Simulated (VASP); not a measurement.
All values below come from LDA (Ceperley-Alder, Perdew-Zunger), VASP's LDA PAW potentials (set 64) (plane waves; VASP).

A VASP calculation is set up with these files.

INCAR:
```
SYSTEM = Mo
PREC = Accurate
ENCUT = 400
EDIFF = 1E-8
NELM = 100
ALGO = Normal
LREAL = .FALSE.
LASPH = .TRUE.
ISMEAR = 1
SIGMA = 0.1
LMAXMIX = 4
LWAVE = .FALSE.
LCHARG = .FALSE.
IBRION = 1
ISIF = 2
NSW = 30
EDIFFG = -0.001
```

POSCAR:
```
Mo
1
   -1.5571921062     1.5571921062     1.5571921062
    1.5571921062    -1.5571921062     1.5571921062
    1.5571921062     1.5571921062    -1.5571921062
Mo
1
Direct
  0.0000000000   0.0000000000   0.0000000000
```

KPOINTS:
```
Automatic mesh
0
Gamma
15 15 15
0 0 0
```

POTCAR, in this order: Mo_sv (LDA.64 set). Program: vasp_std.

What VASP printed:

### OSZICAR
```
       N       E                     dE             d eps       ncg     rms          rms(c)
DAV:   1     0.762490614647E+02    0.76249E+02   -0.71684E+03  2680   0.109E+03
DAV:   2    -0.117950318879E+02   -0.88044E+02   -0.85038E+02  2820   0.312E+02
DAV:   3    -0.128383789371E+02   -0.10433E+01   -0.10379E+01  3030   0.351E+01
DAV:   4    -0.128408834137E+02   -0.25045E-02   -0.25042E-02  2909   0.203E+00
DAV:   5    -0.128408963306E+02   -0.12917E-04   -0.12915E-04  3057   0.140E-01    0.168E+01
DAV:   6    -0.122283464058E+02    0.61255E+00   -0.10347E+00  2811   0.127E+01    0.448E+00
DAV:   7    -0.121320205748E+02    0.96326E-01   -0.21009E-01  3074   0.523E+00    0.948E-01
DAV:   8    -0.121249063684E+02    0.71142E-02   -0.53715E-03  2727   0.101E+00    0.222E-01
DAV:   9    -0.121248721866E+02    0.34182E-04   -0.14258E-04  3235   0.162E-01    0.811E-02
DAV:  10    -0.121248827235E+02   -0.10537E-04   -0.98756E-06  2880   0.408E-02    0.319E-03
DAV:  11    -0.121248827721E+02   -0.48580E-07   -0.49666E-08  3036   0.276E-03    0.673E-04
DAV:  12    -0.121248827680E+02    0.40743E-08   -0.15260E-09  1824   0.483E-04
   1 F= -.12124883E+02 E0= -.12124631E+02  d E =-.121249E+02
```

### OUTCAR
```
------------------------ aborting loop because EDIFF is reached ----------------------------------------
  FORCE on cell =-STRESS in cart. coord.  units (eV):
  Direction    XX          YY          ZZ          XY          YZ          ZX
  --------------------------------------------------------------------------------------
  Total        0.0002012      0.0002012      0.0002012      0.0000000     -0.0000000      0.0000000
  in kB        0.0213417      0.0213417      0.0213417      0.0000000     -0.0000000      0.0000000
  external PRESSURE =       0.0213417 kB  Pullay stress =       0.0000000 kB
  volume of cell :       15.10
      direct lattice vectors                 reciprocal lattice vectors
    -1.557192106  1.557192106  1.557192106     0.000000000  0.321090762  0.321090762
     1.557192106 -1.557192106  1.557192106     0.321090762  0.000000000  0.321090762
     1.557192106  1.557192106 -1.557192106     0.321090762  0.321090762  0.000000000
 POSITION                                       TOTAL-FORCE (eV/Angst)
 -----------------------------------------------------------------------------------
      0.00000      0.00000      0.00000         0.000000     -0.000000      0.000000
 -----------------------------------------------------------------------------------
    total drift:                                0.000000      0.000000      0.000000
  FREE ENERGIE OF THE ION-ELECTRON SYSTEM (eV)
  ---------------------------------------------------
  free  energy   TOTEN  =       -12.1248827680 eV

  energy  without entropy=      -12.1241274072  energy(sigma->0) =      -12.12463098

 reached required accuracy - stopping structural energy minimisation
```
(Selected blocks of OUTCAR.)

The compound is Mo in the bcc structure. It was relaxed first. The start is the result of an earlier pass.
